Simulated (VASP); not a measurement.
```yaml
crystal:
  lattice:
    - [3.77750, 0.00000, 0.00000]
    - [0.00000, 3.77750, 0.00000]
    - [0.00000, 0.00000, 3.77750]
  atoms:
    - { symbol: Cu, position: [0.00000, 0.50000, 0.50000] }
    - { symbol: Cu, position: [0.50000, 0.00000, 0.50000] }
    - { symbol: Cu, position: [0.50000, 0.50000, 0.00000] }
    - { symbol: Au, position: [0.00000, 0.00000, 0.00000] }
```

All values below come from PBE GGA, VASP's PBE PAW potentials (set 64) (plane waves; VASP 6.6.1). Numerical set-up: 480 eV cut-off, 8×8×8 Γ-centred mesh, first-order Methfessel-Paxton smearing of 0.10 eV, potentials Cu Au.

Each relaxation starts from this cell; other phases were not tried. The starting cell is not at zero pressure: with these settings it is already under 0.78 GPa, so the volume changes below are smaller than those from a cell relaxed at zero pressure.

Q: The cell is relaxed at 2 GPa. What happens?

A: The volume per atom goes from 13.48 to 13.36 Å³ (-0.9 %), and the cell becomes a = b = c = 3.7663 Å, α = β = γ = 90.00°, space group Pm-3m.

Q: The cell is relaxed at 15 GPa. What happens?

A: The volume per atom goes from 13.48 to 12.44 Å³ (-7.7 %), and the cell becomes a = 3.678 Å, b = 3.678 Å, c = 3.678 Å, α = 90.00°, β = 90.00°, γ = 90.00°, space group Pm-3m.

Failed runs are left out, and for metals the shear rows, which the mesh's noise covers.

The compound is Cu3Au in the L1_2 structure.
